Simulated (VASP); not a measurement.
# Ca3HfI (Pm-3m) in VASP: notebook

The runs below take Ca3HfI through single point, with PBE.

Program: VASP 6.6.1. These are calculated values, not measurements. Logs are shortened: lines on timing, memory, paths and dates and some standing lists are left out, and cuts for length are marked.

### 1 The cell of the first run

It takes space group Pm-3m (No. 221, cubic). Conventional cell: a = 5.795 Å, b = 5.795 Å, c = 5.795 Å, α = 90.00°, β = 90.00°, γ = 90.00°. Around Ca (site symmetry 4/mmm) lie 2 I at 2.90 Å. Around Ca (site symmetry 4/mmm) lie 2 I at 2.90 Å. Hf (site symmetry m-3m) is surrounded by 12 Ca at 4.10 Å. I (site symmetry m-3m) has 6 Ca at 2.90 Å as nearest neighbours.

The cell was built by a generator and needn't be a form met in nature.

### 2 Single point, PBE (cell x2)

Contents of INCAR:

```
ALGO     = Fast           # electronic algorithm
EDIFF    = 1E-6           # SCF threshold, eV
ENCUT    = 520            # plane-wave cutoff, eV
GGA      = PE             # functional
ISIF     = 2              # what is computed and relaxed
ISMEAR   = 0              # smearing method
LASPH    = T              # aspherical terms in the spheres
LCHARG   = F              # write CHGCAR
LREAL    = F              # projectors in reciprocal space
LWAVE    = F              # write WAVECAR
NBANDS   = 58             # bands
NELM     = 100            # most SCF steps
PREC     = Accurate       # precision mode
SIGMA    = 0.2            # smearing width, eV
```

Contents of KPOINTS:

```
k-points
0
Gamma
  4 4 2
```

Contents of POSCAR:

```
Ca3HfI
1.0
   -5.7952286134      0.0000000000      0.0000000000
    0.0000000000      0.0000000000     -5.7952286134
    0.0000000000    -11.5904572268      0.0000000000
Ca Hf I
6 2 2
Direct
    1.0000000000      0.5000000000      0.7500000000
    0.0000000000      0.5000000000      0.2500000000
    0.5000000000      1.0000000000      0.7500000000
    0.5000000000      1.0000000000      0.2500000000
    0.5000000000      0.5000000000      1.0000000000
    0.5000000000      0.5000000000      0.5000000000
    1.0000000000      1.0000000000      0.5000000000
    1.0000000000      1.0000000000      1.0000000000
    0.5000000000      0.5000000000      0.7500000000
    0.5000000000      0.5000000000      0.2500000000
```

Potentials or basis: VASP PAW PBE potentials, release 64 (Ca_sv, Hf_pv, I).

Started as:

```bash
$ cat potpaw_PBE.64/Ca_sv/POTCAR potpaw_PBE.64/Hf_pv/POTCAR potpaw_PBE.64/I/POTCAR > POTCAR
$ mpirun -np 1 vasp_std > vasp.out
```

OUTCAR:

```text
EDIFF = 1E-6
   ENCUT = 520
   GGA = PE
   ISIF = 2
   ISMEAR = 0
   LASPH = T
   LREAL = F
   NELM = 100
   PREC = Accurate

 ion  position               nearest neighbor table
   1  0.000  0.500  0.750-   9 2.90   9 2.90
   2  0.000  0.500  0.250-  10 2.90  10 2.90
   3  0.500  0.000  0.750-   9 2.90   9 2.90
   4  0.500  0.000  0.250-  10 2.90  10 2.90
   5  0.500  0.500  0.000-   9 2.90  10 2.90
   6  0.500  0.500  0.500-   9 2.90  10 2.90
   7  0.000  0.000  0.500-
   8  0.000  0.000  0.000-
   9  0.500  0.500  0.750-   1 2.90   3 2.90   5 2.90   6 2.90   3 2.90   1 2.90
  10  0.500  0.500  0.250-   2 2.90   4 2.90   5 2.90   6 2.90   4 2.90   2 2.90

  LATTYP: Found a simple tetragonal cell.
 ALAT       =     5.7952286134
 C/A-ratio  =     2.0000000000

  Lattice vectors:

 A1 = (  -5.7952286134,   0.0000000000,   0.0000000000)
 A2 = (   0.0000000000,   0.0000000000,  -5.7952286134)
 A3 = (   0.0000000000, -11.5904572268,   0.0000000000)

Analysis of symmetry for initial positions (statically):
=====================================================================
 Subroutine PRICEL returns following result:

  LATTYP: Found a simple cubic cell.
 ALAT       =     5.7952286134

  Lattice vectors:

 A1 = (  -5.7952286134,   0.0000000000,   0.0000000000)
 A2 = (   0.0000000000,   0.0000000000,  -5.7952286134)
 A3 = (   0.0000000000,  -5.7952286134,   0.0000000000)

   2 primitive cells build up your supercell.

 Routine SETGRP: Setting up the symmetry group for a
 simple tetragonal supercell.

 Subroutine GETGRP returns: Found 16 space group operations
 (whereof 16 operations were pure point group operations)
 out of a pool of 16 trial point group operations.

The static configuration has the point symmetry D_4h.

Analysis of symmetry for dynamics (positions and initial velocities):
=====================================================================
 Subroutine PRICEL returns following result:

  LATTYP: Found a simple cubic cell.
 ALAT       =     5.7952286134

  Lattice vectors:

 A1 = (  -5.7952286134,   0.0000000000,   0.0000000000)
 A2 = (   0.0000000000,   0.0000000000,  -5.7952286134)
 A3 = (   0.0000000000,  -5.7952286134,   0.0000000000)

   2 primitive cells build up your supercell.

 Routine SETGRP: Setting up the symmetry group for a
 simple tetragonal supercell.

 Subroutine GETGRP returns: Found 16 space group operations
 (whereof 16 operations were pure point group operations)
 out of a pool of 16 trial point group operations.

The dynamic configuration has the point symmetry D_4h.

 Subroutine INISYM returns: Found 16 space group operations
 (whereof 16 operations are pure point group operations),
 and found     2 'primitive' translations

----------------------------------------------------------------------------------------

                                     Primitive cell

  volume of cell :     194.6309

  direct lattice vectors                    reciprocal lattice vectors
    -5.795228613  0.000000000  0.000000000    -0.172555747  0.000000000  0.000000000
     0.000000000  0.000000000 -5.795228613     0.000000000  0.000000000 -0.172555747
     0.000000000 -5.795228613  0.000000000     0.000000000 -0.172555747  0.000000000

  length of vectors
     5.795228613  5.795228613  5.795228613     0.172555747  0.172555747  0.172555747

  position of ions in fractional coordinates (direct lattice)
     0.000000000  0.500000000  0.500000000
     0.500000000  0.000000000  0.500000000
     0.500000000  0.500000000  0.000000000
     0.000000000  0.000000000  0.000000000
     0.500000000  0.500000000  0.500000000

  ion indices of the primitive-cell ions
   primitive index   ion index
                 1           1
                 2           3
                 3           5
                 4           7
                 5           9

----------------------------------------------------------------------------------------

 KPOINTS: k-points

Automatic generation of k-mesh.
 Grid dimensions read from file:
 generate k-points for:    4    4    2

 Generating k-lattice:

  Cartesian coordinates                     Fractional coordinates (reciprocal lattice)
    -0.043138937  0.000000000  0.000000000     0.250000000  0.000000000  0.000000000
     0.000000000  0.000000000 -0.043138937     0.000000000  0.250000000  0.000000000
     0.000000000 -0.043138937  0.000000000     0.000000000  0.000000000  0.500000000

  Length of vectors
     0.043138937  0.043138937  0.043138937

  Shift w.r.t. Gamma in fractional coordinates (k-lattice)
     0.000000000  0.000000000  0.000000000

 Subroutine IBZKPT returns following result:
 ===========================================

 Found     12 irreducible k-points:

 Following reciprocal coordinates:
            Coordinates               Weight
  0.000000  0.000000  0.000000      1.000000
  0.250000  0.000000  0.000000      4.000000
  0.500000  0.000000  0.000000      2.000000
  0.250000  0.250000  0.000000      4.000000
  0.500000  0.250000  0.000000      4.000000
  0.500000  0.500000  0.000000      1.000000
  0.000000  0.000000  0.500000      1.000000
  0.250000  0.000000  0.500000      4.000000
  0.500000  0.000000  0.500000      2.000000
  0.250000  0.250000  0.500000      4.000000
  0.500000  0.250000  0.500000      4.000000
  0.500000  0.500000  0.500000      1.000000
   k-points           NKPTS =     12   k-points in BZ     NKDIM =     12   number of bands    NBANDS=     58
   number of dos      NEDOS =    301   number of ions     NIONS =     10
   total plane-waves  NPLWV = 207360
   dimension x,y,z NGX =    48 NGY =   48 NGZ =   90
   dimension x,y,z NGXF=    96 NGYF=   96 NGZF=  180
   ions per type =               6   2   2
   NGX,Y,Z   is equivalent  to a cutoff of  13.77, 13.77, 12.91 a.u.
   NGXF,Y,Z  is equivalent  to a cutoff of  27.54, 27.54, 25.82 a.u.
 SYSTEM =  unknown system
   PREC   = accura    normal or accurate (medium, high low for compatibility)
   ISTART =      0    job   : 0-new  1-cont  2-samecut
   ICHARG =      2    charge: 1-file 2-atom 10-const
   ISPIN  =      1    spin polarized calculation?
   LNONCOLLINEAR =      F non collinear calculations
   LSORBIT =      F    spin-orbit coupling
   LASPH  =      T    aspherical Exc in radial PAW
   ENCUT  =  520.0 eV  38.22 Ry    6.18 a.u.  10.78 10.78 21.55*2*pi/ulx,y,z
   NELM   =    100;   NELMIN=  2; NELMDL= -5     # of ELM steps
   EDIFF  = 0.1E-05   stopping-criterion for ELM
   LREAL  =      F    real-space projection
[... 7 lines left out ...]
   TEBEG  =    0.0;   TEEND  =   0.0 temperature during run
   PSTRESS=    0.0 pullay stress
   NELECT =      94.0000    total number of electrons
   NUPDOWN=      -1.0000    fix difference up-down
   EMIN   =  10.00;   EMAX   =-10.00  energy-range for DOS
   EFERMI =   0.00;   METHOD = LEGACY
   ISMEAR =     0;   SIGMA  =   0.20  broadening in eV -4-tet -1-fermi 0-gaus
   EFERMI_NEDOS =   21; number of points for ismear=-14 and -15
   IALGO  =     68    algorithm
   IMIX   =      4    mixing-type and parameters
     AMIX     =   0.40;   BMIX     =  1.00
     AMIX_MAG =   1.60;   BMIX_MAG =  1.00
  volume/ion in A,a.u.               =      38.93       262.69
  Fermi-wavevector in a.u.,A,eV,Ry     =   1.019460  1.926500 14.140518  1.039299
  Thomas-Fermi vector in A             =   2.152975
   LORBIT       =      0    0 simple, 1 ext, 2 COOP (PROOUT), +10 PAW based schemes
   GGA     = PE    functional components
   LHFCALC =     F    Hartree Fock is set to
   AEXX    =    0.0000 exact exchange contribution
   IVDW    =     0    specifies the selected vdW correction
   LEPSILON=     F    determine dielectric tensor
   LRPA    =     F    only Hartree local field effects (RPA)
 non-spin polarized calculation
 RMM-DIIS sequential band-by-band and
 Gauss-broadening in eV      SIGMA  =   0.20
  energy-cutoff  :      520.00
  volume of cell :      389.26
 maximum number of plane-waves:     10488
 NGX is ok and might be reduce to    48
   NGX = 21   NGY = 21   NGZ = 43

 number of electron      94.0000024 magnetization

 Free energy of the ion-electron system (eV)
  ---------------------------------------------------
  ext. energy  EPLUGINS =         0.00000000
  ---------------------------------------------------
  free energy    TOTEN  =       -29.34188440 eV

  energy without entropy =      -28.84597270  energy(sigma->0) =      -29.09392855

 E-fermi :   2.8773     XC(G=0):  -8.2296

 val. band max:        2.8535791110   @ k =   0.0000   0.0000   0.5000
 cond. band min:       2.8913504336   @ k =   0.2500   0.2500   0.5000
 fundamental gap:      0.0377713226
 Fermi energy:         2.8772988109

 k-point     1 :       0.0000    0.0000    0.0000
  band No.  band energies     occupation
      1     -38.9329      2.00000
      2     -38.9297      2.00000
      3     -38.9267      2.00000
      4     -38.9234      2.00000
      5     -38.9234      2.00000
      6     -38.9234      2.00000
[... 50 lines left out ...]
     57       4.6183      0.00000
     58       4.8726      0.00000

 k-point     2 :       0.2500    0.0000    0.0000
  band No.  band energies     occupation
      1     -38.9317      2.00000
      2     -38.9288      2.00000
      3     -38.9267      2.00000
      4     -38.9246      2.00000
      5     -38.9243      2.00000
      6     -38.9234      2.00000
[... 50 lines left out ...]
     57       3.8851      0.00000
     58       4.8317      0.00000

 k-point     3 :       0.5000    0.0000    0.0000
  band No.  band energies     occupation
      1     -38.9297      2.00000
      2     -38.9266      2.00000
      3     -38.9266      2.00000
      4     -38.9266      2.00000
      5     -38.9265      2.00000
      6     -38.9234      2.00000
[... 484 lines left out ...]
      3     -38.9266      2.00000
      4     -38.9266      2.00000
      5     -38.9250      2.00000
      6     -38.9250      2.00000
[... 50 lines left out ...]
     57       4.4597      0.00000
     58       5.2564      0.00000

 k-point    12 :       0.5000    0.5000    0.5000
  band No.  band energies     occupation
      1     -38.9266      2.00000
      2     -38.9266      2.00000
      3     -38.9266      2.00000
      4     -38.9266      2.00000
      5     -38.9266      2.00000
      6     -38.9266      2.00000
[... 50 lines left out ...]
     57       4.9196      0.00000
     58       5.1054      0.00000

------------------------ aborting loop because EDIFF is reached ----------------------------------------

  FORCE on cell =-STRESS in cart. coord.  units (eV):
  Direction    XX          YY          ZZ          XY          YZ          ZX
  --------------------------------------------------------------------------------------
  -------------------------------------------------------------------------------------
  Total        0.2406594      0.2400019      0.2406594     -0.0000000      0.0000000      0.0000000
  in kB        0.9905394      0.9878329      0.9905394     -0.0000000      0.0000000      0.0000000
  external PRESSURE =       0.9896372 kB  Pullay stress =       0.0000000 kB

 VOLUME and BASIS-vectors are now :
 -----------------------------------------------------------------------------
  energy-cutoff  :      520.00
  volume of cell :      389.26
      direct lattice vectors                 reciprocal lattice vectors
    -5.795228613  0.000000000  0.000000000    -0.172555747  0.000000000  0.000000000
     0.000000000  0.000000000 -5.795228613     0.000000000  0.000000000 -0.172555747
     0.000000000-11.590457227  0.000000000     0.000000000 -0.086277873  0.000000000

 POSITION                                       TOTAL-FORCE (eV/Angst)
 -----------------------------------------------------------------------------------
      0.00000     -8.69284     -2.89761         0.000000      0.000000     -0.000000
      0.00000     -2.89761     -2.89761         0.000000      0.000000     -0.000000
     -2.89761     -8.69284      0.00000         0.000000      0.000000     -0.000000
     -2.89761     -2.89761      0.00000         0.000000      0.000000     -0.000000
     -2.89761      0.00000     -2.89761         0.000000      0.000000      0.000000
     -2.89761     -5.79523     -2.89761         0.000000     -0.000000      0.000000
      0.00000     -5.79523      0.00000         0.000000      0.000000     -0.000000
      0.00000      0.00000      0.00000         0.000000      0.000000     -0.000000
     -2.89761     -8.69284     -2.89761        -0.000000     -0.000000      0.000000
     -2.89761     -2.89761     -2.89761        -0.000000     -0.000000      0.000000
 -----------------------------------------------------------------------------------
    total drift:                               -0.000000      0.000000     -0.000000

  FREE ENERGIE OF THE ION-ELECTRON SYSTEM (eV)
  ---------------------------------------------------
  free  energy   TOTEN  =       -29.3418844000 eV

  energy  without entropy=      -28.8459727017  energy(sigma->0) =      -29.09392855
```

Run time: 24 min. Hardware: 1 thread of Intel Xeon Platinum 8488C (Sapphire Rapids), shared host; peak memory 0.61 GiB.

Results:

* Free energy: -29.3419 eV
* Pressure: 0.1 GPa
* Band gap on the k mesh: none (metal or under the smearing width)

### 3 Single point, PBE (species swapped into the AlFe3C type (Pm-3m, No. 221))

Contents of INCAR:

```
PREC     = Accurate       # precision mode
ENCUT    = 520            # plane-wave cutoff, eV
EDIFF    = 1E-6           # SCF threshold, eV
ISMEAR   = 0              # smearing method
SIGMA    = 0.1            # smearing width, eV
LREAL    = F              # projectors in reciprocal space
LASPH    = T              # aspherical terms in the spheres
NELM     = 100            # most SCF steps
ALGO     = Normal         # electronic algorithm
ISIF     = 2              # what is computed and relaxed
LWAVE    = F              # write WAVECAR
LCHARG   = F              # write CHGCAR
GGA      = PE             # functional
NBANDS   = 32             # bands
```

Contents of KPOINTS:

```
Automatic mesh
0
Gamma
  4 4 4
```

Contents of POSCAR:

```
Ca3HfI
1.0
    4.9293859800      0.0000000000      0.0000000000
    0.0000000000      4.9293859800      0.0000000000
    0.0000000000      0.0000000000      4.9293859800
Ca Hf I
3 1 1
Direct
    0.0000000000      0.5000000000      0.5000000000
    0.5000000000      0.5000000000      0.0000000000
    0.5000000000      0.0000000000      0.5000000000
    0.0000000000      0.0000000000      0.0000000000
    0.5000000000      0.5000000000      0.5000000000
```

Potentials or basis: VASP PAW PBE potentials, release 64 (Ca_sv, Hf_pv, I).

Started as:

```bash
$ cat potpaw_PBE.64/Ca_sv/POTCAR potpaw_PBE.64/Hf_pv/POTCAR potpaw_PBE.64/I/POTCAR > POTCAR
$ mpirun -np 1 vasp_std > vasp.out
```

Run time: 59 s. Hardware: 1 thread of Intel Xeon Platinum 8488C (Sapphire Rapids), shared host; peak memory 0.25 GiB.

Results (log left out):

- Free energy: -9.0600 eV
- Pressure: 35.3 GPa
- Band gap on the k mesh: none (metal or under the smearing width)

Levels at points of the mesh, in eV from the Fermi level:
| k point | band 21 | band 22 | band 23 | band 24 | band 25 | band 26 |
| --- | --- | --- | --- | --- | --- | --- |
| (0.00, 0.00, 0.00) | -1.09 | -1.09 | -0.78 | -0.78 | -0.78 | 1.85 |
| (0.50, 0.00, 0.00) | -1.34 | -0.43 | 0.14 | 0.31 | 0.31 | 0.42 |
| (0.50, 0.50, 0.00) | -0.25 | -0.21 | -0.21 | -0.06 | -0.06 | 0.66 |
| (0.50, 0.50, 0.50) | -0.18 | -0.18 | -0.18 | 0.23 | 0.23 | 0.23 |

Caveat: the pressure on the cell as given is tens of GPa; an odd number of electrons without spin polarisation forces a metal; a magnetic or distorted state may lie lower.
